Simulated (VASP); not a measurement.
These are AM05 GGA, VASP's PBE PAW potentials (set 64) (plane waves; VASP) values and carry that method's errors.

The input files of a VASP run:

**KPOINTS**
```
Automatic
0
G
 9 9 9
```

INCAR:
```
# general
SYSTEM   =  Yb
PREC     =  Accurate
ENCUT    =  520
LREAL    =  F
LASPH    =  T

# electronic loop
EDIFF    =  1E-7
NELM     =  100
ALGO     =  Normal
LMAXMIX  =  6

# smearing
ISMEAR   =  0
SIGMA    =  0.05

# functional
GGA      =  AM

# ions
ISIF     =  2

# output
LWAVE    =  F
LCHARG   =  F
```

File POSCAR:
```
Yb
1
    0.0000000000     2.6359043722     2.6359043722
    2.6359043722     0.0000000000     2.6359043722
    2.6359043722     2.6359043722     0.0000000000
Yb
1
Direct
  0.0000000000   0.0000000000   0.0000000000
```

POTCAR, in this order: Yb_2 (PBE.64 set). Program: vasp_std.

The 4f electrons, a full and so non-magnetic shell in divalent Yb, are frozen in the core of the potential, so the 4f levels are missing from the bands.

Q: Estimate the energy per atom (σ→0).

A: 
The energy per atom (σ→0) is -1545 meV/atom.

File OSZICAR:
```
...
DAV:   5    -0.153294113953E+01   -0.19564E-07   -0.19486E-07   672   0.284E-03    0.858E+00
DAV:   6    -0.154109161013E+01   -0.81505E-02   -0.12531E-03   696   0.349E-01    0.513E+00
DAV:   7    -0.154496718725E+01   -0.38756E-02   -0.34971E-03   656   0.561E-01    0.434E-02
DAV:   8    -0.154495905297E+01    0.81343E-05   -0.41864E-05   656   0.634E-02    0.125E-02
DAV:   9    -0.154495855153E+01    0.50144E-06   -0.10004E-05   704   0.325E-02    0.218E-03
DAV:  10    -0.154495829673E+01    0.25479E-06   -0.80718E-07   632   0.748E-03    0.860E-04
DAV:  11    -0.154495830017E+01   -0.34368E-08   -0.52573E-08   448   0.208E-03
   1 F= -.15449583E+01 E0= -.15449559E+01  d E =-.481852E-05
```

The compound is Yb in the fcc structure. This cell is one point of a volume scan, at 0.97 of the reference volume.
